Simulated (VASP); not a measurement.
These are PBE GGA, VASP's PBE PAW potentials (set 64) (plane waves; VASP) values and carry that method's errors.

VASP input:

**INCAR**
```
# general
SYSTEM =Nd
PREC   =Accurate
ENCUT  =300
LREAL  =.FALSE.   # projection in real space or not
LASPH  =.TRUE.

# electronic loop
EDIFF  =1E-6
NELM   =100   # most electronic steps
ALGO   =Normal   # blocked Davidson
LMAXMIX=6   # l cut-off of mixed one-centre charges

# smearing
ISMEAR =0   # Gaussian
SIGMA  =0.272

# functional
GGA    =PE

# spin
ISPIN  =2

# ions
ISIF   =2   # forces and stress, cell fixed

# output
LWAVE  =.FALSE.
LCHARG =.FALSE.
LORBIT =11
```

POSCAR:
```
Nd
1
    3.7100700000     0.0000000000     0.0000000000
   -1.8550350000     3.2130150000     0.0000000000
    0.0000000000     0.0000000000    11.8992200000
Nd
4
Direct
  0.0000000000   0.0000000000   0.0000000000
  0.0000000000   0.0000000000   0.5000000000
  0.3333330000   0.6666670000   0.2500000000
  0.6666670000   0.3333330000   0.7500000000
```

**KPOINTS**
```
K-points
0
gamma
  7 7 2
0 0 0
```

POTCAR, in this order: Nd (PBE.64 set). Program: vasp_std. The INCAR's line for the spin-polarised start is left out here.

The resulting files:

OSZICAR:
```
...
DAV:  12    -0.516338700530E+02   -0.21680E+01   -0.63705E+00  4936   0.174E+01    0.758E+01
DAV:  13    -0.308529443954E+02    0.20781E+02   -0.14666E+01  3993   0.261E+01    0.543E+01
DAV:  14    -0.254224968132E+02    0.54304E+01   -0.28987E+01  4960   0.205E+01    0.383E+01
DAV:  15    -0.260439079278E+02   -0.62141E+00   -0.86034E+00  4775   0.132E+01    0.322E+01
DAV:  16    -0.251566066851E+02    0.88730E+00   -0.27215E+00  4705   0.773E+00    0.227E+01
DAV:  17    -0.252218523256E+02   -0.65246E-01   -0.35423E+00  4992   0.100E+01    0.157E+01
DAV:  18    -0.252311247169E+02   -0.92724E-02   -0.11289E+00  4840   0.464E+00    0.159E+01
DAV:  19    -0.252860548684E+02   -0.54930E-01   -0.55395E-01  4960   0.345E+00    0.136E+01
DAV:  20    -0.254258260289E+02   -0.13977E+00   -0.31708E+00  4496   0.785E+00    0.106E+01
DAV:  21    -0.256048380082E+02   -0.17901E+00   -0.11089E+00  4914   0.500E+00    0.877E+00
DAV:  22    -0.256808871144E+02   -0.76049E-01   -0.69139E-01  4992   0.250E+00    0.816E+00
DAV:  23    -0.257105873781E+02   -0.29700E-01   -0.79269E-01  4864   0.337E+00    0.501E+00
DAV:  24    -0.257749730239E+02   -0.64386E-01   -0.11166E+00  4816   0.465E+00    0.323E+00
DAV:  25    -0.258404801380E+02   -0.65507E-01   -0.48832E-01  4898   0.220E+00    0.284E+00
DAV:  26    -0.258802519029E+02   -0.39772E-01   -0.33655E-01  4992   0.123E+00    0.322E+00
DAV:  27    -0.259044801711E+02   -0.24228E-01   -0.23440E-01  4832   0.116E+00    0.315E+00
DAV:  28    -0.259203850706E+02   -0.15905E-01   -0.22176E-01  4360   0.152E+00    0.212E+00
DAV:  29    -0.259390779317E+02   -0.18693E-01   -0.13383E-01  4832   0.105E+00    0.192E+00
DAV:  30    -0.259449665564E+02   -0.58886E-02   -0.87800E-02  4992   0.608E-01    0.148E+00
DAV:  31    -0.259518269112E+02   -0.68604E-02   -0.64388E-02  4976   0.447E-01    0.133E+00
DAV:  32    -0.259573062122E+02   -0.54793E-02   -0.53268E-02  4776   0.443E-01    0.111E+00
DAV:  33    -0.259612670556E+02   -0.39608E-02   -0.49589E-02  4712   0.548E-01    0.757E-01
DAV:  34    -0.259659584271E+02   -0.46914E-02   -0.40228E-02  4912   0.409E-01    0.669E-01
DAV:  35    -0.259695969875E+02   -0.36386E-02   -0.37935E-02  4952   0.336E-01    0.359E-01
DAV:  36    -0.259730882674E+02   -0.34913E-02   -0.31925E-02  4905   0.204E-01    0.299E-01
DAV:  37    -0.259760809982E+02   -0.29927E-02   -0.28569E-02  4568   0.152E-01    0.242E-01
DAV:  38    -0.259783251857E+02   -0.22442E-02   -0.23035E-02  4680   0.137E-01    0.268E-01
DAV:  39    -0.259806403525E+02   -0.23152E-02   -0.20589E-02  4752   0.164E-01    0.238E-01
DAV:  40    -0.259825012062E+02   -0.18609E-02   -0.17390E-02  4464   0.171E-01    0.175E-01
DAV:  41    -0.259839777323E+02   -0.14765E-02   -0.13998E-02  4896   0.132E-01    0.154E-01
DAV:  42    -0.259852272776E+02   -0.12495E-02   -0.11818E-02  4608   0.104E-01    0.144E-01
DAV:  43    -0.259862241447E+02   -0.99687E-03   -0.96292E-03  3512   0.753E-02    0.158E-01
DAV:  44    -0.259869417738E+02   -0.71763E-03   -0.75748E-03  3240   0.648E-02    0.212E-01
DAV:  45    -0.259877691341E+02   -0.82736E-03   -0.69611E-03  4600   0.978E-02    0.156E-01
DAV:  46    -0.259884206058E+02   -0.65147E-03   -0.59190E-03  4488   0.104E-01    0.122E-01
DAV:  47    -0.259889342892E+02   -0.51368E-03   -0.48396E-03  4328   0.772E-02    0.826E-02
DAV:  48    -0.259893453628E+02   -0.41107E-03   -0.40549E-03  3288   0.476E-02    0.100E-01
DAV:  49    -0.259897112064E+02   -0.36584E-03   -0.36216E-03  3048   0.339E-02    0.112E-01
DAV:  50    -0.259900426637E+02   -0.33146E-03   -0.32922E-03  2752   0.293E-02    0.130E-01
DAV:  51    -0.259902847003E+02   -0.24204E-03   -0.30551E-03  4088   0.671E-02    0.200E-01
DAV:  52    -0.259905730078E+02   -0.28831E-03   -0.27180E-03  3160   0.355E-02    0.217E-01
DAV:  53    -0.259908148695E+02   -0.24186E-03   -0.24372E-03  2376   0.217E-02    0.237E-01
DAV:  54    -0.259910528340E+02   -0.23796E-03   -0.22638E-03  2336   0.229E-02    0.248E-01
DAV:  55    -0.259912705410E+02   -0.21771E-03   -0.20815E-03  2280   0.215E-02    0.277E-01
DAV:  56    -0.259914467122E+02   -0.17617E-03   -0.18877E-03  3168   0.376E-02    0.280E-01
DAV:  57    -0.259916423360E+02   -0.19562E-03   -0.17910E-03  2760   0.266E-02    0.306E-01
DAV:  58    -0.259917984520E+02   -0.15612E-03   -0.16057E-03  2528   0.281E-02    0.328E-01
DAV:  59    -0.259919386377E+02   -0.14019E-03   -0.14993E-03  2552   0.246E-02    0.352E-01
DAV:  60    -0.259920943493E+02   -0.15571E-03   -0.14580E-03  2032   0.222E-02    0.353E-01
DAV:  61    -0.259922498554E+02   -0.15551E-03   -0.15274E-03  2792   0.273E-02    0.361E-01
DAV:  62    -0.259924115126E+02   -0.16166E-03   -0.14867E-03  2392   0.248E-02    0.363E-01
DAV:  63    -0.259925462864E+02   -0.13477E-03   -0.13682E-03  2160   0.168E-02    0.371E-01
DAV:  64    -0.259926582544E+02   -0.11197E-03   -0.13484E-03  2184   0.224E-02    0.392E-01
DAV:  65    -0.259927864266E+02   -0.12817E-03   -0.12657E-03  1920   0.163E-02    0.397E-01
DAV:  66    -0.259929891718E+02   -0.20275E-03   -0.15792E-03  3280   0.292E-02    0.411E-01
DAV:  67    -0.259931037102E+02   -0.11454E-03   -0.13855E-03  2328   0.270E-02    0.418E-01
DAV:  68    -0.259931736939E+02   -0.69984E-04   -0.11162E-03  3016   0.230E-02    0.436E-01
DAV:  69    -0.259932321847E+02   -0.58491E-04   -0.11025E-03  3352   0.300E-02    0.461E-01
DAV:  70    -0.259931447430E+02    0.87442E-04   -0.10433E-03  4424   0.632E-02    0.514E-01
DAV:  71    -0.259932885641E+02   -0.14382E-03   -0.74477E-04  3064   0.306E-02    0.513E-01
DAV:  72    -0.259933173551E+02   -0.28791E-04   -0.59549E-04  3144   0.265E-02    0.529E-01
DAV:  73    -0.259933678825E+02   -0.50527E-04   -0.49676E-04  2536   0.173E-02    0.537E-01
DAV:  74    -0.259934076082E+02   -0.39726E-04   -0.42553E-04  2160   0.149E-02    0.541E-01
DAV:  75    -0.259934554319E+02   -0.47824E-04   -0.37471E-04  1952   0.150E-02    0.541E-01
DAV:  76    -0.259935378049E+02   -0.82373E-04   -0.37194E-04  3032   0.294E-02    0.515E-01
DAV:  77    -0.259935816999E+02   -0.43895E-04   -0.30492E-04  2800   0.216E-02    0.507E-01
DAV:  78    -0.259936165314E+02   -0.34832E-04   -0.24993E-04  2600   0.190E-02    0.499E-01
DAV:  79    -0.259936381124E+02   -0.21581E-04   -0.22777E-04  2656   0.239E-02    0.486E-01
DAV:  80    -0.259936645060E+02   -0.26394E-04   -0.19681E-04  2952   0.246E-02    0.479E-01
DAV:  81    -0.259937238459E+02   -0.59340E-04   -0.17301E-04  3328   0.251E-02    0.466E-01
DAV:  82    -0.259937589015E+02   -0.35056E-04   -0.14328E-04  2576   0.233E-02    0.460E-01
DAV:  83    -0.259937801483E+02   -0.21247E-04   -0.12549E-04  2216   0.167E-02    0.457E-01
DAV:  84    -0.259937916443E+02   -0.11496E-04   -0.11038E-04  1952   0.176E-02    0.457E-01
DAV:  85    -0.259937667600E+02    0.24884E-04   -0.11004E-04  2196   0.170E-02    0.470E-01
DAV:  86    -0.259936324086E+02    0.13435E-03   -0.14534E-04  3400   0.461E-02    0.522E-01
DAV:  87    -0.259936596890E+02   -0.27280E-04   -0.94434E-05  3257   0.253E-02    0.530E-01
DAV:  88    -0.259936726233E+02   -0.12934E-04   -0.74723E-05  2208   0.114E-02    0.529E-01
DAV:  89    -0.259936820992E+02   -0.94758E-05   -0.68860E-05  1936   0.114E-02    0.531E-01
DAV:  90    -0.259936803472E+02    0.17520E-05   -0.64350E-05  1920   0.950E-03    0.538E-01
DAV:  91    -0.259940429659E+02   -0.36262E-03   -0.74170E-04  4480   0.143E-01    0.412E-01
DAV:  92    -0.259940123934E+02    0.30572E-04   -0.12631E-04  3298   0.548E-02    0.408E-01
DAV:  93    -0.259939883329E+02    0.24061E-04   -0.74641E-05  3304   0.255E-02    0.405E-01
DAV:  94    -0.259939942228E+02   -0.58899E-05   -0.56407E-05  2560   0.181E-02    0.405E-01
DAV:  95    -0.259939958164E+02   -0.15936E-05   -0.52949E-05  2088   0.173E-02    0.417E-01
DAV:  96    -0.259939614426E+02    0.34374E-04   -0.11226E-04  4648   0.637E-02    0.452E-01
DAV:  97    -0.259939664096E+02   -0.49670E-05   -0.73894E-05  3424   0.299E-02    0.454E-01
DAV:  98    -0.259939270909E+02    0.39319E-04   -0.81485E-05  3160   0.338E-02    0.455E-01
DAV:  99    -0.259939516733E+02   -0.24582E-04   -0.94565E-05  3520   0.421E-02    0.484E-01
DAV: 100    -0.259939356557E+02    0.16018E-04   -0.10573E-04  4136   0.471E-02
   1 F= -.25993936E+02 E0= -.25711976E+02  d E =-.563919E+00  mag=    16.1637
```

OUTCAR:
```
------------------------ aborting loop EDIFF was not reached (unconverged)  ----------------------------
  FORCE on cell =-STRESS in cart. coord.  units (eV):
  Direction    XX          YY          ZZ          XY          YZ          ZX
  --------------------------------------------------------------------------------------
  Total       -1.0756548     -1.0756549     -1.2701752      0.0000000     -0.0000000      0.0000000
  in kB      -12.1498282    -12.1498292    -14.3469919      0.0000000     -0.0000000      0.0000000
  external PRESSURE =     -12.8822165 kB  Pullay stress =       0.0000000 kB
  volume of cell :      141.84
      direct lattice vectors                 reciprocal lattice vectors
     3.710070000  0.000000000  0.000000000     0.269536693  0.155617076  0.000000000
    -1.855035000  3.213015000  0.000000000     0.000000000  0.311234152  0.000000000
     0.000000000  0.000000000 11.899220000     0.000000000  0.000000000  0.084039122
 POSITION                                       TOTAL-FORCE (eV/Angst)
 -----------------------------------------------------------------------------------
      0.00000      0.00000      0.00000         0.000000      0.000000      0.000000
      0.00000      0.00000      5.94961         0.000000      0.000000      0.000000
     -0.00000      2.14201      2.97480        -0.000000     -0.000000     -0.000000
      1.85504      1.07100      8.92441         0.000000      0.000000      0.000000
 -----------------------------------------------------------------------------------
    total drift:                                0.000000     -0.000000      0.000000
  FREE ENERGIE OF THE ION-ELECTRON SYSTEM (eV)
  ---------------------------------------------------
  free  energy   TOTEN  =       -25.9939356557 eV

  energy  without entropy=      -25.4300170542  energy(sigma->0) =      -25.71197635

 total charge

# of ion       s       p       d       f       tot
--------------------------------------------------
    1        2.011   5.356   0.533   3.299  11.199
    2        2.011   5.356   0.533   3.299  11.199
    3        2.012   5.359   0.530   3.261  11.163
    4        2.012   5.359   0.530   3.261  11.163
--------------------------------------------------
tot          8.047  21.431   2.126  13.119  44.722

 magnetization (x)

# of ion       s       p       d       f       tot
--------------------------------------------------
    1       -0.007  -0.077   0.185   3.271   3.372
    2       -0.007  -0.077   0.185   3.271   3.372
    3       -0.009  -0.072   0.184   3.239   3.342
    4       -0.009  -0.072   0.184   3.239   3.342
--------------------------------------------------
tot         -0.033  -0.298   0.737  13.021  13.427
```
(Selected blocks of OUTCAR.)

**stdout**
```
...
 -----------------------------------------------------------------------------
|                                                                             |
|           W    W    AA    RRRRR   N    N  II  N    N   GGGG   !!!           |
|           W    W   A  A   R    R  NN   N  II  NN   N  G    G  !!!           |
|           W    W  A    A  R    R  N N  N  II  N N  N  G       !!!           |
|           W WW W  AAAAAA  RRRRR   N  N N  II  N  N N  G  GGG   !            |
|           WW  WW  A    A  R   R   N   NN  II  N   NN  G    G                |
|           W    W  A    A  R    R  N    N  II  N    N   GGGG   !!!           |
|                                                                             |
|     The electronic self-consistency was not achieved in the given           |
|     number of steps (NELM). The forces and other quantities evaluated       |
|     might not be reliable so examine the results carefully. If you find     |
|     spurious results, we suggest increasing NELM, if you were close to      |
|     convergence or switching to a different ALGO or adjusting the           |
|     density mixing parameters otherwise.                                    |
|                                                                             |
 -----------------------------------------------------------------------------

 -----------------------------------------------------------------------------
|                                                                             |
|           W    W    AA    RRRRR   N    N  II  N    N   GGGG   !!!           |
|           W    W   A  A   R    R  NN   N  II  NN   N  G    G  !!!           |
|           W    W  A    A  R    R  N N  N  II  N N  N  G       !!!           |
|           W WW W  AAAAAA  RRRRR   N  N N  II  N  N N  G  GGG   !            |
|           WW  WW  A    A  R   R   N   NN  II  N   NN  G    G                |
|           W    W  A    A  R    R  N    N  II  N    N   GGGG   !!!           |
|                                                                             |
|     Your highest band is occupied at some k-points! Unless you are          |
|     performing a calculation for an insulator or semiconductor, without     |
|     unoccupied bands, you have included TOO FEW BANDS!! Please increase     |
|     the parameter NBANDS in file INCAR to ensure that the highest band      |
|     is unoccupied at all k-points. It is always recommended to include      |
|     a few unoccupied bands to accelerate the convergence of                 |
|     molecular-dynamics runs (even for insulators or semiconductors),        |
|     since the presence of unoccupied bands improves wavefunction            |
|     prediction and helps to suppress 'band-crossings'.                      |
|                                                                             |
 -----------------------------------------------------------------------------

   1 F= -.25993936E+02 E0= -.25711976E+02  d E =-.563919E+00  mag=    16.1637
```

Convergence was not reached.

At this cut-off the stress carries a Pulay error, which pulls relaxed volumes low. The run has a spin-polarised start.

The structure comes from a computed database's Nd entry; how it stands against other phases isn't given here. The cell was not relaxed at this level. VASP warned that the highest band is occupied, so more bands are needed.
